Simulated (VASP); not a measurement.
# Be12N in VASP: further runs

Runs on Be12N. Level: PBE+D3(BJ). Tasks: single point.

Program: VASP 6.6.1. These are calculated values, not measurements. Logs are shortened: lines on timing, memory, paths and dates and some standing lists are left out, and cuts for length are marked.

## Step 1: The cell of the first run

The cell holds a slab with vacuum, 26 atoms: a = 4.580 Å, b = 6.870 Å, c = 17.383 Å, α = 90.00°, β = 90.00°, γ = 60.00°.

## Step 2: Single point, PBE+D3(BJ)

INCAR

```
SYSTEM = Be12N
PREC = Accurate
ENCUT = 520
EDIFF = 1E-6
ISMEAR = -1
SIGMA = 0.1
LREAL = Auto
LASPH = .True.
NELM = 80
ALGO = Normal
ISIF = 2
LWAVE = .False.
LCHARG = .True.
GGA = PE
IVDW = 12
LELF = .True.
LVHAR = .True.
NBANDS = 48
```

KPOINTS

```
regular mesh
0
Gamma
  4 3 1
  0 0 0
```

POSCAR

```
Be12N
1.0
    4.5800000000      0.0000000000      0.0000000000
    3.4350000000      5.9495950000      0.0000000000
    0.0000000000      0.0000000000     17.3826450000
Be N
24 2
Direct
   -0.1666666387      0.2222221849      0.0575285867
    0.3333333613      0.2222221849      0.0575285867
   -0.1666667227      0.5555556303      0.0575285867
    0.3333332773      0.5555556303      0.0575285867
   -0.1666666807      0.8888889076      0.0575285867
    0.3333333193      0.8888889076      0.0575285867
    0.0026114921     -0.0026860652      0.1615673564
    0.5026751275     -0.0026664000      0.1615551028
    0.0026979127      0.3306176303      0.1615811633
    0.5026349522      0.3306075456      0.1615807031
    0.0026362462      0.6639848595      0.1615429067
    0.5026730228      0.6639643539      0.1615484295
   -0.1664439246      0.2235269796      0.2637715376
    0.3336864816      0.2234547057      0.2637569829
   -0.1662114479      0.5567797472      0.2636916304
    0.3335438730      0.5567854619      0.2636678135
   -0.1663421690      0.8901019313      0.2636947369
    0.3336125763      0.8902068124      0.2636886964
    0.0029175757     -0.0014819496      0.3677788967
    0.5030849068     -0.0015088422      0.3677114731
    0.0029748186      0.3319046086      0.3679001671
    0.5028296098      0.3319873033      0.3678609326
    0.0029594103      0.6652351967      0.3677638242
    0.5029983409      0.6651617463      0.3675009758
    0.5405486941      0.7027243031      0.5798266029
    0.2678865884      0.8245031805      0.5792031650
```

Potentials or basis: VASP PAW PBE potentials, release 64 (Be, N).

On the command line:

```bash
cat potpaw_PBE.64/Be/POTCAR potpaw_PBE.64/N/POTCAR > POTCAR
mpirun -np 1 vasp_std > vasp.out
```

OUTCAR:

```text
SYSTEM = Be12N
   PREC = Accurate
   ENCUT = 520
   EDIFF = 1E-6
   ISMEAR = -1
   LREAL = Auto
   LASPH = .True.
   NELM = 80
   ISIF = 2
   GGA = PE
   IVDW = 12
 IVDW          = 12

 ion  position               nearest neighbor table
   1  0.833  0.222  0.058-  10 2.23   9 2.24   7 2.25   5 2.29   6 2.29   2 2.29   2 2.29   4 2.29
                             3 2.29
   2  0.333  0.222  0.058-   9 2.23  10 2.24   8 2.25   6 2.29   5 2.29   1 2.29   1 2.29   3 2.29
                             4 2.29
   3  0.833  0.556  0.058-  12 2.23  11 2.24   9 2.25   5 2.29   6 2.29   4 2.29   4 2.29   2 2.29
                             1 2.29
   4  0.333  0.556  0.058-  11 2.23  12 2.24  10 2.25   6 2.29   5 2.29   3 2.29   3 2.29   1 2.29
                             2 2.29
   5  0.833  0.889  0.058-   8 2.23   7 2.24  11 2.25   1 2.29   3 2.29   4 2.29   2 2.29   6 2.29
                             6 2.29
   6  0.333  0.889  0.058-   7 2.23   8 2.24  12 2.25   2 2.29   4 2.29   3 2.29   1 2.29   5 2.29
                             5 2.29
   7  0.003  0.997  0.162-  17 2.21  18 2.21  13 2.23   6 2.23   5 2.24   1 2.25   8 2.29  10 2.29
                            11 2.29   9 2.29  12 2.29   8 2.29
   8  0.503  0.997  0.162-  18 2.21  17 2.21  14 2.23   5 2.23   6 2.24   2 2.25  10 2.29   7 2.29
                             9 2.29  11 2.29  12 2.29   7 2.29
   9  0.003  0.331  0.162-  13 2.21  14 2.21  15 2.23   2 2.23   1 2.24   3 2.25  10 2.29   8 2.29
[... 16 lines left out ...]
                            18 2.29  14 2.29  18 2.29  13 2.29
  18  0.334  0.890  0.264-   8 2.21   7 2.21  12 2.23  19 2.23  20 2.24  24 2.25  14 2.29  17 2.29
                            13 2.29  17 2.29  15 2.29  16 2.29
  19  0.003  0.999  0.368-  18 2.23  17 2.24  13 2.25  20 2.29  23 2.29  24 2.29  21 2.29  22 2.29
                            20 2.29
  20  0.503  0.998  0.368-  17 2.23  18 2.24  14 2.25  19 2.29  23 2.29  24 2.29  21 2.29  22 2.29
                            19 2.29
  21  0.003  0.332  0.368-  14 2.24  13 2.24  15 2.25  22 2.29  24 2.29  23 2.29  22 2.29  19 2.29
                            20 2.29
  22  0.503  0.332  0.368-  13 2.23  14 2.24  16 2.25  24 2.29  23 2.29  21 2.29  21 2.29  20 2.29
                            19 2.29
  23  0.003  0.665  0.368-  16 2.23  15 2.24  17 2.25  22 2.29  20 2.29  19 2.29  24 2.29  21 2.29
                            24 2.29
  24  0.503  0.665  0.368-  15 2.23  16 2.23  18 2.25  22 2.29  21 2.29  23 2.29  23 2.29  20 2.29
                            19 2.29
  25  0.541  0.703  0.580-  26 1.10
  26  0.268  0.825  0.579-  25 1.10

  LATTYP: Found a simple monoclinic cell.
 ALAT       =     4.5800000000
 B/A-ratio  =     3.7953373362
 C/A-ratio  =     1.3228757576
 COS(beta)  =    -0.1889822219

  Lattice vectors:

 A1 = (   4.5800000000,   0.0000000000,   0.0000000000)
 A2 = (   0.0000000000,   0.0000000000, -17.3826450000)
 A3 = (  -1.1450000000,   5.9495950000,   0.0000000000)

Analysis of symmetry for initial positions (statically):
=====================================================================
 Subroutine PRICEL returns:
[... 168 lines left out ...]
   ISMEAR =    -1;   SIGMA  =   0.10  broadening in eV -4-tet -1-fermi 0-gaus
   EFERMI_NEDOS =   21; number of points for ismear=-14 and -15
   IALGO  =     38    algorithm
   IMIX   =      4    mixing-type and parameters
     AMIX     =   0.40;   BMIX     =  1.00
     AMIX_MAG =   1.60;   BMIX_MAG =  1.00
  volume/ion in A,a.u.               =      18.22       122.94
  Fermi-wavevector in a.u.,A,eV,Ry     =   0.812945  1.536244  8.991816  0.660880
  Thomas-Fermi vector in A             =   1.922580
   LORBIT       =      0    0 simple, 1 ext, 2 COOP (PROOUT), +10 PAW based schemes
   GGA     = PE    functional components
   LHFCALC =     F    Hartree Fock is set to
   AEXX    =    0.0000 exact exchange contribution
   IVDW    =    12    specifies the selected vdW correction
   LEPSILON=     F    determine dielectric tensor
   LRPA    =     F    only Hartree local field effects (RPA)
 non-spin polarized calculation
  energy-cutoff  :      520.00
  volume of cell :      473.66
 maximum number of plane-waves:     12819
 NGX is ok and might be reduce to    36
   NGX = 17   NGY = 25   NGZ = 65

 number of electron      57.9999998 magnetization

 Free energy of the ion-electron system (eV)
  ---------------------------------------------------
  ext. energy  EPLUGINS =         0.00000000
  ---------------------------------------------------
  free energy    TOTEN  =      -100.95646535 eV

  energy without entropy =     -100.72826394  energy(sigma->0) =     -100.84236465

 E-fermi :  -0.2843     XC(G=0):  -6.1321

 val. band max:       -0.2847660194   @ k =   0.5000   0.0000   0.0000
 cond. band min:      -0.2146804396   @ k =   0.2500   0.3333   0.0000
 fundamental gap:      0.0700855798
 Fermi energy:        -0.2842733850

 k-point     1 :       0.0000    0.0000    0.0000
  band No.  band energies     occupation
      1     -23.2099      2.00000
      2     -10.2661      2.00000
      3      -8.7940      2.00000
      4      -8.2802      2.00000
      5      -7.1248      2.00000
      6      -7.1245      2.00000
[... 297 lines left out ...]
     40       3.1858      0.00000
     41       3.5120      0.00000
 [bands above 41 left out]

------------------------ aborting loop because EDIFF is reached ----------------------------------------

 Edisp (eV)   -6.12266

 E8    (eV) :    -2.1929

  FORCE on cell =-STRESS in cart. coord.  units (eV):
  Direction    XX          YY          ZZ          XY          YZ          ZX
  --------------------------------------------------------------------------------------
  -------------------------------------------------------------------------------------
  Total     -16.74182   -23.19014     0.01055    -0.12704    -0.01827     0.01426
  in kB     -56.62974   -78.44137     0.03569    -0.42972    -0.06179     0.04825
  external pressure =      -45.01 kB  Pullay stress =        0.00 kB

 VOLUME and BASIS-vectors are now :
 -----------------------------------------------------------------------------
  energy-cutoff  :      520.00
  volume of cell :      473.66
      direct lattice vectors                 reciprocal lattice vectors
     4.580000000  0.000000000  0.000000000     0.218340611 -0.126059001  0.000000000
     3.435000000  5.949595000  0.000000000     0.000000000  0.168078668  0.000000000
     0.000000000  0.000000000 17.382645000     0.000000000  0.000000000  0.057528644

 POSITION                                       TOTAL-FORCE (eV/Angst)
 -----------------------------------------------------------------------------------
      4.58000      1.32213      1.00000        -0.001243     -0.000125     -0.005761
      2.29000      1.32213      1.00000         0.001239      0.001293     -0.005167
      5.72500      3.30533      1.00000         0.001858     -0.000021     -0.006584
      3.43500      3.30533      1.00000        -0.001823     -0.000436     -0.007064
      6.87000      5.28853      1.00000        -0.000113      0.001040     -0.007436
      4.58000      5.28853      1.00000         0.000224      0.000615     -0.006515
[... 18 lines left out ...]
      4.88957      4.18093     10.07892         1.327493     -1.156344      0.018580
      4.05909      4.90546     10.06808        -1.327384      1.156491     -0.018034
 -----------------------------------------------------------------------------------
    total drift:                                0.000956     -0.005200      0.000918

  FREE ENERGIE OF THE ION-ELECTRON SYSTEM (eV)
  ---------------------------------------------------
  free  energy   TOTEN  =      -107.0791252614 eV

  energy  without entropy=     -106.8509238561  energy(sigma->0) =     -106.96502456
```

Run time: 4.6 min. Hardware: 1 thread of Intel Xeon 6975P-C (Granite Rapids), shared host; peak memory 0.57 GiB.

Results:

```
Free energy                : -107.0791 eV
Largest force              : 1.761 eV/Å
Band gap on the k mesh     : zero (bands 29 and 30 overlap by 0.86 eV)
Dispersion energy per atom : -0.235 eV
```

Forces on the atoms (eV/Å):
```
Be  -0.001  0.000 -0.006
Be   0.001  0.001 -0.005
Be   0.002  0.000 -0.007
Be  -0.002  0.000 -0.007
Be   0.000  0.001 -0.007
Be   0.000  0.001 -0.007
Be   0.000  0.000  0.001
Be   0.000  0.000  0.000
Be   0.000  0.000  0.001
Be   0.000  0.000  0.001
Be   0.000  0.000  0.000
Be   0.000  0.000  0.001
Be   0.000  0.000  0.000
Be  -0.001  0.000  0.000
Be  -0.001  0.000  0.000
Be   0.000  0.000  0.000
Be   0.000  0.000  0.000
Be  -0.001  0.000  0.000
Be   0.000 -0.001  0.006
Be   0.000  0.000  0.006
Be   0.000  0.000  0.006
Be   0.001  0.000  0.006
Be   0.000  0.001  0.006
Be   0.000  0.000  0.005
N    1.327 -1.156  0.019
N   -1.327  1.156 -0.018
```

Levels at points of the mesh, in eV from the Fermi level:
```
           k point  band 27  band 28  band 29  band 30  band 31  band 32
(0.00, 0.00, 0.00)    -0.39    -0.38    -0.07    -0.06     1.94     1.95
(0.50, 0.00, 0.00)    -0.17     0.00     0.00     0.30     0.31     1.27
```

Caveat: the k points lie up to 0.38 Å⁻¹ apart, too coarse for converged energies and pressures of a metal; the standard files for N, O and F lose accuracy on very short bonds; there is no dipole correction, which matters where the two faces differ.

## Step 3: Single point, PBE+D3(BJ)

INCAR

```
SYSTEM = Be12N
PREC = Accurate ; ENCUT = 520
EDIFF = 1E-6 ; ISMEAR = -1
SIGMA = 0.1 ; LREAL = Auto
LASPH = .True. ; NELM = 60
ALGO = Normal ; ISIF = 2
LWAVE = .False. ; LCHARG = .True.
GGA = PE ; IVDW = 12
LELF = .True. ; LVHAR = .True.
NBANDS = 48
```

KPOINTS

```
Automatic mesh
0
Gamma
  4 3 1
  0 0 0
```

POSCAR

```
Be12N
1.0
    4.5800000000      0.0000000000      0.0000000000
    3.4350000000      5.9495950000      0.0000000000
    0.0000000000      0.0000000000     17.3826450000
Be N
24 2
Direct
   -0.1666666387      0.2222221849      0.0575285867
    0.3333333613      0.2222221849      0.0575285867
   -0.1666667227      0.5555556303      0.0575285867
    0.3333332773      0.5555556303      0.0575285867
   -0.1666666807      0.8888889076      0.0575285867
    0.3333333193      0.8888889076      0.0575285867
    0.0017161266     -0.0017760873      0.1620130308
    0.5013333195     -0.0030825628      0.1620806845
    0.0009875464      0.3308055422      0.1610609318
    0.5020426769      0.3305643493      0.1614185298
    0.0018710545      0.6653474732      0.1611232353
    0.5011355341      0.6656466533      0.1611628725
   -0.1706885086      0.2268574584      0.2642654786
    0.3311875445      0.2246870585      0.2637242491
   -0.1692877434      0.5577976316      0.2627855542
    0.3305794869      0.5549860117      0.2620988348
   -0.1634455872      0.8879836359      0.2647137418
    0.3327365283      0.8881757498      0.2664951738
   -0.0146432486      0.0121383052      0.3700046224
    0.4945920797      0.0052993523      0.3677299398
   -0.0054266712      0.3366477886      0.3672377823
    0.4890052197      0.3362608715      0.3692863773
   -0.0588624013      0.6712334201      0.3793673517
    0.4314403785      0.6755918680      0.3685412088
    0.4750327686      0.7437897874      0.5319803171
    0.2352238844      0.7426537437      0.5361925645
```

Potentials or basis: VASP PAW PBE potentials, release 64 (Be, N).

On the command line:

```bash
cat potpaw_PBE.64/Be/POTCAR potpaw_PBE.64/N/POTCAR > POTCAR
mpirun -np 1 vasp_std > vasp.out
```

OUTCAR:

```text
SYSTEM = Be12N
   PREC = Accurate
   ENCUT = 520
   EDIFF = 1E-6
   ISMEAR = -1
   LREAL = Auto
   LASPH = .True.
   NELM = 60
   ISIF = 2
   GGA = PE
   IVDW = 12
 IVDW          = 12

 ion  position               nearest neighbor table
   1  0.833  0.222  0.058-   9 2.23  10 2.23   7 2.25   5 2.29   6 2.29   2 2.29   2 2.29   4 2.29
                             3 2.29
   2  0.333  0.222  0.058-   9 2.23  10 2.23   8 2.26   6 2.29   5 2.29   1 2.29   1 2.29   3 2.29
                             4 2.29
   3  0.833  0.556  0.058-  12 2.23  11 2.23   9 2.24   5 2.29   6 2.29   4 2.29   4 2.29   2 2.29
                             1 2.29
   4  0.333  0.556  0.058-  11 2.23  12 2.23  10 2.25   6 2.29   5 2.29   3 2.29   3 2.29   1 2.29
                             2 2.29
   5  0.833  0.889  0.058-  11 2.24   7 2.24   8 2.24   1 2.29   3 2.29   4 2.29   2 2.29   6 2.29
                             6 2.29
   6  0.333  0.889  0.058-  12 2.24   8 2.24   7 2.24   2 2.29   4 2.29   3 2.29   1 2.29   5 2.29
                             5 2.29
   7  0.002  0.998  0.162-  17 2.21  13 2.24  18 2.24   6 2.24   5 2.24   1 2.25   9 2.28   8 2.28
                            10 2.29  12 2.29  11 2.29   8 2.30
   8  0.501  0.997  0.162-  17 2.23  14 2.23   6 2.24  18 2.24   5 2.24   2 2.26  12 2.28   7 2.28
                            11 2.29   9 2.29  10 2.29   7 2.30
   9  0.001  0.331  0.161-  14 2.21  13 2.22  15 2.22   1 2.23   2 2.23   3 2.24   7 2.28  10 2.29
[... 23 lines left out ...]
  21  0.995  0.337  0.367-  23 2.20  13 2.22  14 2.24  15 2.24  19 2.25  22 2.26  20 2.28  22 2.32

  22  0.489  0.336  0.369-  24 2.21  14 2.24  19 2.25  20 2.26  21 2.26  13 2.27  16 2.27  21 2.32

  23  0.941  0.671  0.379-  20 2.19  21 2.20  24 2.27  15 2.32  24 2.33
  24  0.431  0.676  0.369-  16 2.17  19 2.19  18 2.20  22 2.21  23 2.27  23 2.33
  25  0.475  0.744  0.532-  26 1.10
  26  0.235  0.743  0.536-  25 1.10

  LATTYP: Found a simple monoclinic cell.
 ALAT       =     4.5800000000
 B/A-ratio  =     3.7953373362
 C/A-ratio  =     1.3228757576
 COS(beta)  =    -0.1889822219

  Lattice vectors:

 A1 = (   4.5800000000,   0.0000000000,   0.0000000000)
 A2 = (   0.0000000000,   0.0000000000, -17.3826450000)
 A3 = (  -1.1450000000,   5.9495950000,   0.0000000000)

Analysis of symmetry for initial positions (statically):
[... 184 lines left out ...]
   LEPSILON=     F    determine dielectric tensor
   LRPA    =     F    only Hartree local field effects (RPA)
 non-spin polarized calculation
  energy-cutoff  :      520.00
  volume of cell :      473.66
 maximum number of plane-waves:     12819
 NGX is ok and might be reduce to    36
   NGX = 17   NGY = 25   NGZ = 65

 number of electron      58.0000000 magnetization

 Free energy of the ion-electron system (eV)
  ---------------------------------------------------
  ext. energy  EPLUGINS =         0.00000000
  ---------------------------------------------------
  free energy    TOTEN  =      -100.35561765 eV

  energy without entropy =     -100.11391764  energy(sigma->0) =     -100.23476765

 E-fermi :  -0.1952     XC(G=0):  -6.0325

 val. band max:       -0.2315235004   @ k =   0.5000   0.0000   0.0000
 cond. band min:      -0.1898565372   @ k =   0.5000   0.0000   0.0000
 fundamental gap:      0.0416669632
 Fermi energy:        -0.1951587071

 k-point     1 :       0.0000    0.0000    0.0000
  band No.  band energies     occupation
      1     -23.3362      2.00000
      2     -10.1384      2.00000
      3      -8.6800      2.00000
      4      -8.3834      2.00000
      5      -7.0232      2.00000
      6      -6.9931      2.00000
[... 297 lines left out ...]
     40       3.2560      0.00000
     41       3.6227      0.00000
 [bands above 41 left out]

------------------------ aborting loop because EDIFF is reached ----------------------------------------

 Edisp (eV)   -6.17843

 E8    (eV) :    -2.2095

  FORCE on cell =-STRESS in cart. coord.  units (eV):
  Direction    XX          YY          ZZ          XY          YZ          ZX
  --------------------------------------------------------------------------------------
  -------------------------------------------------------------------------------------
  Total     -17.09102   -22.66304     0.38801     1.41367    -0.57276     2.27132
  in kB     -57.81091   -76.65844     1.31244     4.78179    -1.93739     7.68280
  external pressure =      -44.39 kB  Pullay stress =        0.00 kB

 VOLUME and BASIS-vectors are now :
 -----------------------------------------------------------------------------
  energy-cutoff  :      520.00
  volume of cell :      473.66
      direct lattice vectors                 reciprocal lattice vectors
     4.580000000  0.000000000  0.000000000     0.218340611 -0.126059001  0.000000000
     3.435000000  5.949595000  0.000000000     0.000000000  0.168078668  0.000000000
     0.000000000  0.000000000 17.382645000     0.000000000  0.000000000  0.057528644

 POSITION                                       TOTAL-FORCE (eV/Angst)
 -----------------------------------------------------------------------------------
      4.58000      1.32213      1.00000        -0.025170     -0.016724     -0.003193
      2.29000      1.32213      1.00000        -0.011215     -0.005168     -0.023478
      5.72500      3.30533      1.00000         0.021740      0.005872     -0.028797
      3.43500      3.30533      1.00000        -0.015274     -0.006844     -0.011588
      6.87000      5.28853      1.00000        -0.021013      0.025038      0.011479
      4.58000      5.28853      1.00000        -0.002241      0.020588      0.025369
[... 18 lines left out ...]
      4.73057      4.42525      9.24722         1.604300      0.006849      0.214382
      3.62834      4.41849      9.32045        -1.581905     -0.014238      0.355247
 -----------------------------------------------------------------------------------
    total drift:                               -0.001458     -0.001442     -0.001147

  FREE ENERGIE OF THE ION-ELECTRON SYSTEM (eV)
  ---------------------------------------------------
  free  energy   TOTEN  =      -106.5340466658 eV

  energy  without entropy=     -106.2923466607  energy(sigma->0) =     -106.41319666
```

It took 6.4 min on 1 thread of Intel Xeon 6975P-C (Granite Rapids), shared host; peak memory 0.58 GiB.

What came out:

| Property | Result |
| --- | --- |
| Free energy | -106.5340 eV |
| Largest force | 1.621 eV/Å |
| Band gap on the k mesh | zero (bands 29 and 30 overlap by 0.74 eV) |
| Dispersion energy per atom | -0.238 eV |

Forces on the atoms (eV/Å):
```
Be  -0.025 -0.017 -0.003
Be  -0.011 -0.005 -0.023
Be   0.022  0.006 -0.029
Be  -0.015 -0.007 -0.012
Be  -0.021  0.025  0.011
Be  -0.002  0.021  0.025
Be  -0.021 -0.019  0.017
Be  -0.021  0.007  0.001
Be  -0.004  0.019  0.038
Be  -0.025 -0.012  0.022
Be  -0.053  0.006  0.077
Be  -0.025  0.007  0.030
Be  -0.130 -0.026 -0.002
Be  -0.069 -0.004  0.016
Be  -0.222  0.065  0.250
Be  -0.234  0.015  0.107
Be  -0.058  0.000  0.098
Be  -0.018  0.169 -0.240
Be  -0.255 -0.147 -0.165
Be  -0.303  0.067  0.044
Be  -0.285 -0.046  0.064
Be  -0.138  0.054 -0.075
Be   0.805 -0.011 -0.697
Be   1.088 -0.159 -0.124
N    1.604  0.007  0.214
N   -1.582 -0.014  0.355
```

Levels at points of the mesh, in eV from the Fermi level:
```csv
k point,band 25,band 26,band 27,band 28,band 29,band 30,band 31,band 32,band 33,band 34
"(0.00, 0.00, 0.00)",-1.40,-1.15,-0.46,-0.38,-0.09,-0.04,1.90,1.96,2.49,3.02
"(0.50, 0.00, 0.00)",-0.69,-0.18,-0.15,-0.04,0.01,0.24,0.30,1.20,1.23,2.02
```

Caveat: the k points lie up to 0.38 Å⁻¹ apart, too coarse for converged energies and pressures of a metal; the standard files for N, O and F lose accuracy on very short bonds; there is no dipole correction, which matters where the two faces differ.

(Continued in part 2 of 3.)

The gap in the log of VASP goes by the Fermi energy; the results here count the filled bands.